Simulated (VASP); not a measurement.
Here is the system:

```
CELL_PARAMETERS angstrom
      3.14852     0.00000     0.00000
     -1.57426     2.72670     0.00000
      0.00000     0.00000    15.44964
ATOMIC_POSITIONS crystal
  Al 0.97211 0.97501 0.99872
  Al 0.99994 0.99748 0.49887
  Al 0.65286 0.31989 0.82537
  Al 0.34081 0.71554 0.32930
  Al 0.64463 0.33837 0.17190
  Al 0.37325 0.69495 0.66772
  N  0.00791 0.95680 0.87237
  N  0.00758 0.97915 0.37277
  N  0.68007 0.32018 0.71254
  N  0.35747 0.66627 0.20608
  N  0.63740 0.36021 0.04590
  N  0.32598 0.67614 0.54588
```

Method: PBE GGA, VASP's PBE PAW potentials (set 64) (plane waves; VASP 6.6.1). Settings: 400 eV cut-off, 7×7×2 Γ-centred mesh, Fermi-Dirac smearing of 0.10 eV, potentials Al N.

At this cut-off the stress carries a Pulay error, which pulls relaxed volumes low.

### Question
Give the stress tensor in GPa (positive for a compressed cell).

### Answer

```
-7.29  -2.50  -2.54
-2.50  -6.38   1.25
-2.54   1.25  -5.75
```
The pressure is its mean diagonal, -6.48 GPa.

The structure was generated: AlN was put into an ordered model structure, which need not be its known phase. The cell was not relaxed at this level.
